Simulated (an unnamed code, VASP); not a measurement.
# Cross-check of InH between VASP and the unnamed code, part 2 of 2

Wanted: the spread between two codes on one cell, functional and k mesh. The cell is generated by rule, not measured, and may not be a known phase. The cell is taken from a series of runs on this material, whose earlier steps may have relaxed, scaled, displaced or heated it; both programs get it as it stands.

VASP 6.6.1 and the unnamed code.

So far. Step 3 (unnamed code: single point, PBE, pair 1): The run ends at a pressure of 0.07 GPa, with forces up to 0.13 eV/Å. Step 5 (VASP: single point, PBE, pair 2): The run ends at a pressure of 0.07 GPa, with forces up to 0.19 eV/Å.

The structure was built from a prototype and need not be the compound's stable phase.

## 6. The unnamed code: single point, PBE, pair 2

Level of this step: the unnamed code beside VASP: Kohn-Sham DFT, plane waves, PBE (unnamed code).

The same cell, functional, mesh and smearing now go to the unnamed code, which takes its cutoff from its data sets.

The cell is taken from a series of runs on this material, whose earlier steps may have relaxed, scaled, displaced or heated it; both programs get it as it stands.

input.yaml

```yaml
crystal:
  lattice:
    - [3.1749981601, 0.0, 0.0]
    - [0.0, 3.1749981601, 0.0]
    - [0.0, 0.0, 3.1749981601]
  atoms:
    - { symbol: In, position: [0.0, -0.0004301449, -0.0004301449] }
    - { symbol: H, position: [0.5, 0.5489964038, 0.5489964038] }
kpoints:
  mp_grid: { grid: [12, 12, 12] }
hamiltonian:
  xc: pbe
scf:
  occupations: { method: methfessel_paxton, width: 0.15 }
output:
  forces: true
  stress: true
  eigenvalues: true
```

On the command line:

```sh
> dft run input.yaml --threads 4 --pin off --max-ram 7168MiB --backend cpu --events-out ev --progress --plain --runs-dir out
```

Numbers of over 12 decimals in the logs are rounded to 6 here.

The log of the run:

```text
[...]
Crystal: 2 atoms, lattice volume = 32.006 Å³
Basis set: ecut = 420 eV, 619 PW (Γ), exchange–correlation on 48×48×48 points (8 copies of the dense FFT grid, shifted against one another)
Bands: 11, of which v1, the nominal top of the filled ones, is band 7 counted from 1 (6 counted from 0)
Symmetry: 4 space group operations
[...]
k-points: 301 of 1728 (time reversal used)
[...]
--- Band table (eV; the first three rows and the last of 301) ---
  k-point 0: bands = [... 3 lower, -6.1781, -6.1771, -1.3297, 10.3575, 14.2406, 14.2791, 14.4063, 17.5810]
  k-point 1: bands = [... 3 lower, -6.1881, -6.1780, -1.2214, 9.9819, 13.7014, 14.3642, 14.5217, 17.6738]
  k-point 2: bands = [... 3 lower, -6.2153, -6.1760, -0.8947, 8.8561, 13.1409, 14.7276, 14.8593, 17.8901]
  k-point 300: bands = [... 3 lower, -6.0246, -6.0220, 6.8733, 9.7127, 9.8769, 9.8845, 9.9019, 13.9953]
[key lines of the parts left out:]
SCF converged after 6 iterations
Free energy (F): -5612.627311 eV
Fermi energy:    8.237746 eV
P = ⅓ Tr σ = 0.1614 GPa (1.614 kbar)
```

It took 2.7 s on 4 threads of Arm Neoverse V1, shared host.

The run ends at a pressure of 0.16 GPa, with forces up to 0.19 eV/Å.

## 7. Differences

The two programs side by side:

```tsv
quantity	unnamed code	VASP	difference
pressure (GPa)	0.16	0.07	+0.10
```

Forces (eV/Å; atoms numbered as in POSCAR):

```tsv
atom	unnamed code x, y, z	VASP x, y, z
In1	0.000, -0.134, -0.134	0.000, -0.133, -0.133
H2	0.000, 0.134, 0.134	0.000, 0.133, 0.133
```

The forces differ by 0.3 meV/Å r.m.s., which is 0.3 % of the r.m.s. force of 0.109 eV/Å (both taken over all components).

## 8. VASP: single point, PBE, pair 3

With cell and atoms fixed, the geometry can't cause a difference; cores, projectors, grids and the points listed under the comparison can.

INCAR

```
SYSTEM = InH
PREC = Accurate
ENCUT = 500
EDIFF = 1E-06
NELM = 120
ISMEAR = 1
SIGMA = 0.15
LREAL = .FALSE.
ALGO = Normal
GGA = PE
NBANDS = 13
LORBIT = 11
LWAVE = .FALSE.
LCHARG = .FALSE.
ISIF = 2
LASPH = .TRUE.
GGA_COMPAT = .FALSE.
KPAR = 2
```

POSCAR

```
InH
1.0
    3.1749981601      0.0000000000      0.0000000000
    0.0000000000      3.1749981601      0.0000000000
    0.0000000000      0.0000000000      3.1749981601
In H
1 1
Direct
    0.0000000000      0.9993743347      0.9993743347
    0.5000000000      0.5712674964      0.5712674964
```

KPOINTS

```
Automatic mesh
0
Gamma
12 12 12
0 0 0
```

The projector-augmented-wave data sets are In_d and H (PBE family, release 64).

On the command line:

```sh
> mpirun -np 2 vasp_std
```

The log of the run:

```text
[... set-up lines as in an earlier step ...]
 entering main loop
       N       E                     dE             d eps       ncg     rms          rms(c)
DAV:   1     0.816078515555E+02    0.81608E+02   -0.67228E+03  7949   0.131E+03
DAV:   2    -0.687932214327E+00   -0.82296E+02   -0.79266E+02  8346   0.291E+02
DAV:   3    -0.504662605989E+01   -0.43587E+01   -0.43385E+01  9491   0.662E+01
DAV:   4    -0.514794231142E+01   -0.10132E+00   -0.10129E+00  9732   0.102E+01
[...]
DAV:  10    -0.487762480534E+01   -0.23347E-04   -0.53480E-05 10299   0.111E-01    0.291E-02
DAV:  11    -0.487762787040E+01   -0.30651E-05   -0.31395E-06  9116   0.169E-02    0.113E-02
DAV:  12    -0.487762821906E+01   -0.34866E-06   -0.40037E-07  5163   0.810E-03
   1 F= -.48776282E+01 E0= -.48777398E+01  d E =0.334868E-03
```

Parts of OUTCAR (step 8):

```text
  Total        0.0811197      0.0287913      0.0287913      0.0000000     -0.1127446      0.0000000
  in kB        4.0607525      1.4412566      1.4412566      0.0000000     -5.6438549      0.0000000
  external PRESSURE =       2.3144219 kB  Pullay stress =       0.0000000 kB

 POSITION                                       TOTAL-FORCE (eV/Angst)
 -----------------------------------------------------------------------------------
      0.00000      3.17301      3.17301         0.000000     -0.180225     -0.180225
      1.58750      1.81377      1.81377         0.000000      0.180225      0.180225
 -----------------------------------------------------------------------------------
    total drift:                                0.000000     -0.000048     -0.000049

  FREE ENERGIE OF THE ION-ELECTRON SYSTEM (eV)
  ---------------------------------------------------
  free  energy   TOTEN  =        -4.8776282191 eV

  energy  without entropy=       -4.8779630866  energy(sigma->0) =       -4.87773984

[... 2 parts as in an earlier step ...]

[... 1 further part left out ...]
[key lines of the parts left out:]
E-fermi :   5.9449
```

The run ends at a pressure of 0.23 GPa, with forces up to 0.25 eV/Å.

## 9. The unnamed code: single point, PBE, pair 3

The same cell, functional, mesh and smearing now go to the unnamed code, which takes its cutoff from its data sets.

The cell is taken from a series of runs on this material, whose earlier steps may have relaxed, scaled, displaced or heated it; both programs get it as it stands.

input.yaml, the sections that differ from step 6:

```yaml
crystal:
  lattice:
    - [3.1749981601, 0.0, 0.0]
    - [0.0, 3.1749981601, 0.0]
    - [0.0, 0.0, 3.1749981601]
  atoms:
    - { symbol: In, position: [0.0, -0.0006256653, -0.0006256653] }
    - { symbol: H, position: [0.5, 0.5712674964, 0.5712674964] }
# kpoints, hamiltonian, scf, output: as in step 6
```

On the command line:

```sh
> dft run input.yaml --threads 4 --pin off --max-ram 7168MiB --backend cpu --events-out ev --progress --plain --runs-dir out
```

The log of the run:

```text
[...]
Crystal: 2 atoms, lattice volume = 32.006 Å³
Basis set: ecut = 420 eV, 619 PW (Γ), exchange–correlation on 48×48×48 points (8 copies of the dense FFT grid, shifted against one another)
Bands: 11, of which v1, the nominal top of the filled ones, is band 7 counted from 1 (6 counted from 0)
Symmetry: 4 space group operations
[...]
k-points: 301 of 1728 (time reversal used)
[...]
--- Band table (eV; the first three rows and the last of 301) ---
  k-point 0: bands = [... 3 lower, -6.1642, -6.1632, -1.3513, 10.2869, 14.2327, 14.3133, 14.5764, 17.5376]
  k-point 1: bands = [... 3 lower, -6.1742, -6.1651, -1.2435, 9.9301, 13.7084, 14.3561, 14.6783, 17.6507]
  k-point 2: bands = [... 3 lower, -6.2015, -6.1639, -0.9181, 8.8371, 13.1218, 14.7188, 14.9920, 17.8668]
  k-point 300: bands = [... 3 lower, -6.0123, -6.0062, 6.8076, 9.7021, 9.8663, 9.8761, 9.9066, 13.9957]
[key lines of the parts left out:]
SCF converged after 6 iterations
Free energy (F): -5612.649823 eV
Fermi energy:    8.263390 eV
P = ⅓ Tr σ = 0.3248 GPa (3.248 kbar)
```

Run time: 2.8 s. Hardware: 4 threads of Arm Neoverse V1, shared host.

The run ends at a pressure of 0.32 GPa, with forces up to 0.26 eV/Å.

## 10. Side by side

Compared:

```tsv
quantity	unnamed code	VASP	difference
pressure (GPa)	0.32	0.23	+0.09
```

Forces (eV/Å; atoms numbered as in POSCAR):

```tsv
atom	unnamed code x, y, z	VASP x, y, z
In1	0.000, -0.181, -0.181	0.000, -0.180, -0.180
H2	0.000, 0.181, 0.181	0.000, 0.180, 0.180
```

The forces differ by 0.8 meV/Å r.m.s., which is 0.6 % of the r.m.s. force of 0.147 eV/Å (both taken over all components).

## 11. Outcome

- difference in pressure (single point, PBE, pair 1): 0.099 GPa
- r.m.s. force difference (single point, PBE, pair 2): 0.33 meV/Å
- r.m.s. force difference (single point, PBE, pair 3): 0.82 meV/Å

The difference in pressure is 0.099 GPa (single point, PBE, pair 1), within the 1 GPa picked in this series as the mark of a large difference. 5 further pairs of this series are not shown here. Such differences can come from data sets, numerical settings and the points named under the comparisons, not from the functional's error against experiment.

[Lines on the potential files, build, host, timing and source positions are cut from VASP's logs without a mark.]

[Logs are printed without paths, hosts, clocks, repeated set-up lines and the standing remarks that a program may print on its own settings, such as how far it seeks lower states.]

[Hosts, paths, dates, database ids (printed as entryN), source tags and the programs' standing remarks are cut or masked in the printed files.]

[VASP runs that did not converge can be left out without a line of their own.]
